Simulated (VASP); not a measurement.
Method: TPSS meta-GGA, VASP's PBE PAW potentials (set 64) (plane waves; VASP).

VASP ran on this input.

### INCAR
```
SYSTEM = NbN
PREC = Accurate
ENCUT = 520
EDIFF = 1E-7
NELM = 100
ALGO = Normal
LREAL = .FALSE.
LASPH = .TRUE.
ISMEAR = 1
SIGMA = 0.1
METAGGA = TPSS
LMIXTAU = .TRUE.
LMAXMIX = 4
LWAVE = .FALSE.
LCHARG = .FALSE.
ISIF = 2
```

File POSCAR:
```
NbN
1
    0.0000000000     2.1868395230     2.1868395230
    2.1868395230     0.0000000000     2.1868395230
    2.1868395230     2.1868395230     0.0000000000
Nb N
1 1
Direct
  0.0000000000   0.0000000000   0.0000000000
  0.5000000000   0.5000000000   0.5000000000
```

KPOINTS:
```
Automatic mesh
0
Gamma
14 14 14
0 0 0
```

POTCAR, in this order: Nb_sv N (PBE.64 set). Program: vasp_std.

What VASP printed:

File OSZICAR:
```
       N       E                     dE             d eps       ncg     rms          rms(c)
DAV:   1     0.176548278532E+03    0.17655E+03   -0.10797E+04  2712   0.149E+03
DAV:   2    -0.684835754324E+01   -0.18340E+03   -0.17722E+03  3032   0.501E+02
DAV:   3    -0.154954730572E+02   -0.86471E+01   -0.83655E+01  3724   0.967E+01
DAV:   4    -0.157259025258E+02   -0.23043E+00   -0.22804E+00  3270   0.175E+01
DAV:   5    -0.157340494692E+02   -0.81469E-02   -0.81431E-02  4100   0.274E+00    0.207E+01
DAV:   6    -0.306628301752E+02   -0.14929E+02   -0.52129E+01  5174   0.811E+01    0.504E+00
DAV:   7    -0.311308624401E+02   -0.46803E+00   -0.10712E+00  3112   0.133E+01    0.282E+00
DAV:   8    -0.308340922716E+02    0.29677E+00   -0.94982E-01  3284   0.841E+00    0.135E+00
DAV:   9    -0.310477404949E+02   -0.21365E+00   -0.83053E-02  3403   0.357E+00    0.960E-01
DAV:  10    -0.311553115027E+02   -0.10757E+00   -0.26699E-01  3219   0.459E+00    0.513E-01
DAV:  11    -0.311970631544E+02   -0.41752E-01   -0.31349E-02  3155   0.205E+00    0.211E-01
DAV:  12    -0.311969805046E+02    0.82650E-04   -0.25453E-03  3518   0.582E-01    0.127E-01
DAV:  13    -0.311973310892E+02   -0.35058E-03   -0.21674E-04  4389   0.145E-01    0.861E-02
DAV:  14    -0.311977162673E+02   -0.38518E-03   -0.22775E-04  3803   0.170E-01    0.218E-02
DAV:  15    -0.311977441318E+02   -0.27865E-04   -0.17848E-05  3582   0.494E-02    0.159E-02
DAV:  16    -0.311977415359E+02    0.25959E-05   -0.19610E-06  4033   0.160E-02    0.774E-03
DAV:  17    -0.311977452367E+02   -0.37008E-05   -0.31641E-06  3154   0.162E-02    0.547E-03
DAV:  18    -0.311977452553E+02   -0.18651E-07   -0.53678E-07  4118   0.869E-03
   1 F= -.31197745E+02 E0= -.31197623E+02  d E =-.367929E-03
```

### OUTCAR
```
------------------------ aborting loop because EDIFF is reached ----------------------------------------
  FORCE on cell =-STRESS in cart. coord.  units (eV):
  Direction    XX          YY          ZZ          XY          YZ          ZX
  --------------------------------------------------------------------------------------
  Total        1.3590739      1.3590739      1.3590739     -0.0000000      0.0000000     -0.0000000
  in kB      104.1053216    104.1053216    104.1053216     -0.0000000      0.0000000     -0.0000000
  external PRESSURE =     104.1053216 kB  Pullay stress =       0.0000000 kB
  volume of cell :       20.92
      direct lattice vectors                 reciprocal lattice vectors
     0.000000000  2.186839523  2.186839523    -0.228640463  0.228640463  0.228640463
     2.186839523  0.000000000  2.186839523     0.228640463 -0.228640463  0.228640463
     2.186839523  2.186839523  0.000000000     0.228640463  0.228640463 -0.228640463
 POSITION                                       TOTAL-FORCE (eV/Angst)
 -----------------------------------------------------------------------------------
      0.00000      0.00000      0.00000         0.000000      0.000000     -0.000000
      2.18684      2.18684      2.18684         0.000000      0.000000      0.000000
 -----------------------------------------------------------------------------------
    total drift:                                0.000000     -0.000000     -0.000000
  FREE ENERGIE OF THE ION-ELECTRON SYSTEM (eV)
  ---------------------------------------------------
  free  energy   TOTEN  =       -31.1977452553 eV

  energy  without entropy=      -31.1973773261  energy(sigma->0) =      -31.19762261
```
(Selected blocks of OUTCAR.)

File OUTCAR:
```
 val. band max:       14.1821805758   @ k =  -0.2857   0.3571   0.1429

 cond. band min:      14.2601112027   @ k =  -0.3571   0.2857   0.1429


 Fermi energy:        14.1935029180

 k-point     1 :       0.0000    0.0000    0.0000
  band No.  band energies     occupation
      1     -42.8187      2.00000
      2     -18.2017      2.00000
      3     -18.2017      2.00000
      4     -18.2017      2.00000
      5      -3.8871      2.00000
      6      10.8408      2.00000
      7      10.8408      2.00000
      8      10.8408      2.00000
      9      12.1687      2.00000
     10      12.1687      2.00000
     11      12.1687      2.00000
     12      14.2613      0.09634
     13      14.2613      0.09634

 k-point     2 :       0.0714    0.0000    0.0000
  band No.  band energies     occupation
      1     -42.8117      2.00000
      2     -18.2616      2.00000
      3     -18.2064      2.00000
      4     -18.2064      2.00000
      5      -3.7735      2.00000
      6      10.2225      2.00000
      7      10.3817      2.00000
      8      10.3817      2.00000
      9      12.3647      2.00000
     10      12.3647      2.00000
     11      12.4957      2.00000
     12      14.7782     -0.00000
     13      14.7782     -0.00000

 k-point     3 :       0.1429    0.0000    0.0000
  band No.  band energies     occupation
      1     -42.7921      2.00000
      2     -18.4262      2.00000
      3     -18.2198      2.00000
      4     -18.2198      2.00000
      5      -3.4523      2.00000
      6       9.0786      2.00000
      7       9.5314      2.00000
      8       9.5314      2.00000
      9      12.7879      2.00000
     10      12.7879      2.00000
     11      12.9457      2.00000
     12      15.9453     -0.00000
     13      15.9453     -0.00000

 k-point     4 :       0.2143    0.0000    0.0000
  band No.  band energies     occupation
      1     -42.7635      2.00000
      2     -18.6562      2.00000
      3     -18.2390      2.00000
...
```

The compound is NbN in the rock salt structure, the cubic δ form, which competes with hexagonal ones. This cell is one point of a volume scan, at 0.97 of the reference volume. VASP warned that the highest band is occupied, so more bands are needed.
